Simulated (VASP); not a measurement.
All values below come from PBE GGA with D4 dispersion, VASP's PBE PAW potentials (set 64) (plane waves; VASP).

The input files of a VASP run:

POSCAR:
```
Yb
1.0
  0.0000000000   2.6708026564   2.6708026564
  2.6708026564   0.0000000000   2.6708026564
  2.6708026564   2.6708026564   0.0000000000
Yb
1
Cartesian
  0.0000000000   0.0000000000   0.0000000000
```

**KPOINTS**
```
Automatic mesh
0
Gamma
11 11 11
0 0 0
```

INCAR:
```
ALGO=Normal
EDIFF=1E-6
EDIFFG=-0.01
ENCUT=520
GGA=PE
IBRION=2
ISIF=3
ISMEAR=1
IVDW=13
LASPH=.TRUE.
LCHARG=.FALSE.
LMAXMIX=6
LREAL=.FALSE.
LWAVE=.FALSE.
NELM=100
NSW=60
PREC=Accurate
SIGMA=0.1
SYSTEM=Yb
```

POTCAR, in this order: Yb_2 (PBE.64 set). Program: vasp_std.

The run wrote:

**OSZICAR**
```
       N       E                     dE             d eps       ncg     rms          rms(c)
DAV:   1     0.273157693426E+01    0.27316E+01   -0.43250E+03   920   0.868E+02
DAV:   2    -0.141969635918E+01   -0.41513E+01   -0.41004E+01  1136   0.496E+01
DAV:   3    -0.145072351265E+01   -0.31027E-01   -0.30914E-01  1256   0.454E+00
DAV:   4    -0.145081355765E+01   -0.90045E-04   -0.90037E-04  1184   0.186E-01
DAV:   5    -0.145081381908E+01   -0.26143E-06   -0.26147E-06  1248   0.698E-03    0.804E+00
DAV:   6    -0.145951206570E+01   -0.86982E-02   -0.10469E-03  1128   0.305E-01    0.482E+00
DAV:   7    -0.146443442264E+01   -0.49224E-02   -0.22517E-03  1112   0.472E-01    0.510E-02
DAV:   8    -0.146443122073E+01    0.32019E-05   -0.48634E-05   976   0.698E-02    0.164E-02
DAV:   9    -0.146443212274E+01   -0.90200E-06   -0.57736E-06  1320   0.244E-02
   1 F= -.16452106E+01 E0= -.16454001E+01  d E =-.164521E+01
       N       E                     dE             d eps       ncg     rms          rms(c)
DAV:   1    -0.146417450298E+01    0.25672E-03   -0.26947E-03   912   0.440E-01    0.535E-02
DAV:   2    -0.146407176916E+01    0.10273E-03   -0.83218E-05   928   0.834E-02    0.315E-02
DAV:   3    -0.146402361863E+01    0.48151E-04   -0.11839E-04  1016   0.892E-02    0.132E-02
DAV:   4    -0.146402390490E+01   -0.28627E-06   -0.14927E-06   840   0.123E-02
   2 F= -.16452171E+01 E0= -.16454160E+01  d E =-.651138E-05
```

OUTCAR:
```
------------------------ aborting loop because EDIFF is reached ----------------------------------------
  Edisp (eV):   -0.18119
  FORCE on cell =-STRESS in cart. coord.  units (eV):
  Direction    XX          YY          ZZ          XY          YZ          ZX
  --------------------------------------------------------------------------------------
  Total       0.00126     0.00126     0.00126     0.00000     0.00000    -0.00000
  in kB       0.05316     0.05316     0.05316     0.00000     0.00000    -0.00000
  external pressure =        0.05 kB  Pullay stress =        0.00 kB
  volume of cell :       38.01
      direct lattice vectors                 reciprocal lattice vectors
     0.000000000  2.668723063  2.668723063    -0.187355521  0.187355521  0.187355521
     2.668723063  0.000000000  2.668723063     0.187355521 -0.187355521  0.187355521
     2.668723063  2.668723063 -0.000000000     0.187355521  0.187355521 -0.187355521
 POSITION                                       TOTAL-FORCE (eV/Angst)
 -----------------------------------------------------------------------------------
      2.66872      2.66872      5.33745         0.000000     -0.000000     -0.000000
 -----------------------------------------------------------------------------------
    total drift:                                0.000000     -0.000000      0.000000
  FREE ENERGIE OF THE ION-ELECTRON SYSTEM (eV)
  ---------------------------------------------------
  free  energy   TOTEN  =        -1.6452170885 eV

  energy  without entropy=       -1.6458139704  energy(sigma->0) =       -1.64541605

 reached required accuracy - stopping structural energy minimisation
```
(Selected blocks of OUTCAR.)

CONTCAR:
```
Yb
   1.00000000000000
     0.0000000000000000    2.6687230625611269    2.6687230625611269
     2.6687230625611269    0.0000000000000000    2.6687230625611269
     2.6687230625611269    2.6687230625611269   -0.0000000000000000
  Yb
     1
Direct
     1.0000000000000000    1.0000000000000000    0.0000000000000000
```

The potential is for divalent Yb, with the filled, non-magnetic 4f shell frozen in the core, so the 4f levels are missing from the bands.

The compound is Yb in the fcc structure. This run relaxes it. Symmetry was kept, so distortions that lower it aren't found. The start is the result of an earlier pass.
